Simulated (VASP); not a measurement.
All values below come from PBE GGA + U (Dudarev), VASP's PBE PAW potentials (set 64) (plane waves; VASP).

A VASP calculation is set up with these files.

File POSCAR:
```
TiS2
1
    1.7391000000    -3.0122100000     0.0000000000
    1.7391000000     3.0122100000     0.0000000000
    0.0000000000     0.0000000000     5.8140000000
Ti S
1 2
Direct
  0.0000000000   0.0000000000   0.0000000000
  0.3333330000   0.6666670000   0.2500000000
  0.6666670000   0.3333330000   0.7500000000
```

### INCAR
```
LASPH = .True.   ! aspherical one-centre terms
LDAUL = 2 -1
LDAU = .True.
ISMEAR = 1   ! Methfessel-Paxton
LCHARG = .False.
NELM = 100   ! most electronic steps
GGA = PE
PREC = Accurate
ENCUT = 400   ! plane-wave cut-off (eV)
LDAUTYPE = 2
ISIF = 2
LDAUU = 5.0 0
ALGO = Normal   ! blocked Davidson
SYSTEM = TiS2
LDAUJ = 0 0
LMAXMIX = 2   ! l cut-off of mixed one-centre charges
EDIFF = 1E-6   ! SCF stop (eV)
LREAL = .False.
SIGMA = 0.1   ! width (eV)
LWAVE = .False.
LORBIT = 10
LDAUPRINT = 1
```

**KPOINTS**
```
Automatic mesh
0
Gamma
9 9 5
0 0 0
```

POTCAR, in this order: Ti_sv S (PBE.64 set). Program: vasp_std.

Q: What will the output report for the number of irreducible k-points (NKPTS), number of bands (NBANDS), largest plane-wave count, number of space-group operations, FFT grid (NGX, NGY, NGZ)?

A: 
| Item | Value |
|---|---|
| number of irreducible k-points (NKPTS) | 50 |
| number of bands (NBANDS) | 16 |
| largest plane-wave count | 1122 |
| number of space-group operations | 12 |
| FFT grid (NGX, NGY, NGZ) | 24 × 24 × 40 |

The compound is TiS2 in the 1T layered structure. The cell was not relaxed at this level. The run is one of a series of settings (LDAU = .TRUE., LDAUJ = 0 0, LDAUL = 2 -1, LDAUTYPE = 2, LDAUU = 5.0 0, LMAXMIX = 2 against the base run), some of them coarse on purpose.
